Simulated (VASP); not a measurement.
Runs of VASP 6.6.1 on BeRu. The structure is hexagonal, space group P-6m2 (No. 187). Conventional cell: a = 2.499 Å, b = 2.499 Å, c = 3.796 Å, α = 90.00°, β = 90.00°, γ = 120.00°. Around Be (site symmetry -6m2) lie 6 Ru at 2.38 Å and 6 Be at 2.50 Å. Ru (site symmetry -6m2) is surrounded by 6 Be at 2.38 Å and 6 Ru at 2.50 Å. The cell was built by a generator and needn't be a form met in nature.

```csv
task,level,cell,cutoff (eV),smearing,gap on the mesh (eV),pressure (GPa),relaxed volume (Å³/atom)
single point,PBE,as given,520,fermi-dirac 0.05 eV,none,36.8,-
relaxation of cell and atoms,r2SCAN,relaxed,600,methfessel-paxton 0.1 eV,none,0.0,(a)
relaxation of cell and atoms,TPSS,relaxed,600,methfessel-paxton 0.1 eV,none,0.0,11.28
relaxation of cell and atoms,PBE,relaxed,600,methfessel-paxton 0.1 eV,none,0.0,11.37
relaxation of cell and atoms,RPBE,relaxed,600,methfessel-paxton 0.1 eV,none,0.0,11.56
```

Alike in all rows: potentials or basis VASP PAW PBE potentials, release 64 (Be, Ru_pv); no spin polarisation; k mesh 12 × 12 × 7.

Question: Estimate the missing entries.

Answer: (a) 11.24.

Caveats: the PAW data sets were made with another functional, which shifts forces and pressure a little (some runs); the pressure on the cell as given is tens of GPa (some runs).

A k mesh can miss the band edges, and the runs leave out spin-orbit coupling on Ru.

A gap of «none» marks a metal or a gap under the smearing width.

Not every run made on this cell is shown here.

Wall time of the runs with 2 atoms in the input: PBE single point, 20 s; PBE cell relaxation, 2.9 min; RPBE cell relaxation, 3.1 min; TPSS cell relaxation, 5.1 min; r2SCAN cell relaxation, 5.4 min. They ran on one MPI rank of Intel Xeon 6975P-C (Granite Rapids) or Intel Xeon Platinum 8259CL (Skylake/Cascade Lake). Launch command: `mpirun -np 1 vasp_std > vasp.out`. Each time covers all that its run computed. The hosts were shared with other jobs.
